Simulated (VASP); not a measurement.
Computed with LDA (Ceperley-Alder, Perdew-Zunger), VASP's LDA PAW potentials (set 64) (plane waves; VASP 6.6.1).

Input for VASP

### INCAR
```
ALGO = Normal
EDIFF = 1E-6
ENCUT = 300
ISIF = 2
ISMEAR = 0
LASPH = .True.
LCHARG = .False.
LMAXMIX = 4
LREAL = .False.
LWAVE = .False.
NELM = 100
PREC = Accurate
SIGMA = 0.01
SYSTEM = MgBr2
```

KPOINTS:
```
Automatic
0
G
10 10 6
```

**POSCAR**
```
MgBr2
1
    3.7614190000     0.0000000000     0.0000000000
   -1.8807090000     3.2574840000     0.0000000000
    0.0000000000     0.0000000000     6.2425120000
Mg Br
1 2
Direct
 -0.0067520000   0.0044630000   0.0023080000
  0.3439880000   0.6603590000   0.2383310000
  0.6627640000   0.3351770000   0.7593600000
```

POTCAR, in this order: Mg Br (LDA.64 set). Program: vasp_std.

The run wrote:

File OSZICAR:
```
       N       E                     dE             d eps       ncg     rms          rms(c)
DAV:   1     0.674625130507E+02    0.67463E+02   -0.48942E+03  7320   0.695E+02
DAV:   2    -0.616618341134E+01   -0.73629E+02   -0.68370E+02 10732   0.152E+02
DAV:   3    -0.108579093491E+02   -0.46917E+01   -0.46756E+01  9372   0.453E+01
DAV:   4    -0.109008440506E+02   -0.42935E-01   -0.42921E-01  8632   0.532E+00
DAV:   5    -0.109013485722E+02   -0.50452E-03   -0.50449E-03  9344   0.560E-01    0.422E+00
DAV:   6    -0.107132897678E+02    0.18806E+00   -0.24412E-01  7952   0.279E+00    0.263E+00
DAV:   7    -0.106744900780E+02    0.38800E-01   -0.12570E-01  8696   0.202E+00    0.809E-01
DAV:   8    -0.106718269670E+02    0.26631E-02   -0.79744E-03  8700   0.581E-01    0.628E-02
DAV:   9    -0.106717959778E+02    0.30989E-04   -0.25288E-04  9184   0.127E-01    0.524E-02
DAV:  10    -0.106717944031E+02    0.15747E-05   -0.27001E-05  8892   0.369E-02    0.234E-02
DAV:  11    -0.106717937292E+02    0.67383E-06   -0.35178E-06  8864   0.132E-02
   1 F= -.10671794E+02 E0= -.10671794E+02  d E =-.418739E-41
```

### OUTCAR
```
------------------------ aborting loop because EDIFF is reached ----------------------------------------
  FORCE on cell =-STRESS in cart. coord.  units (eV):
  Direction    XX          YY          ZZ          XY          YZ          ZX
  --------------------------------------------------------------------------------------
  Total       -0.1138279     -0.0781561     -0.1791551      0.0568061      0.0828506     -0.2556777
  in kB       -2.3843273     -1.6371192     -3.7527207      1.1899052      1.7354534     -5.3556240
  external PRESSURE =      -2.5913891 kB  Pullay stress =       0.0000000 kB
  volume of cell :       76.49
      direct lattice vectors                 reciprocal lattice vectors
     3.761419000  0.000000000  0.000000000     0.265857114  0.153492655  0.000000000
    -1.880709000  3.257484000  0.000000000     0.000000000  0.306985391  0.000000000
     0.000000000  0.000000000  6.242512000     0.000000000  0.000000000  0.160191923
 POSITION                                       TOTAL-FORCE (eV/Angst)
 -----------------------------------------------------------------------------------
      3.72763      0.01454      0.01441         0.179066     -0.066078     -0.190333
      0.05194      2.15111      1.48778        -0.184479      0.064537      0.115043
      1.86256      1.09183      4.74031         0.005413      0.001541      0.075290
 -----------------------------------------------------------------------------------
    total drift:                                0.000126      0.000002      0.000178
  FREE ENERGIE OF THE ION-ELECTRON SYSTEM (eV)
  ---------------------------------------------------
  free  energy   TOTEN  =       -10.6717937292 eV

  energy  without entropy=      -10.6717937292  energy(sigma->0) =      -10.67179373
```
(Selected blocks of OUTCAR.)

The structure comes from a computed database's MgBr2 entry (P-3m1); how it stands against other phases isn't given here. The cell was not relaxed at this level, atoms are displaced from their ideal sites.
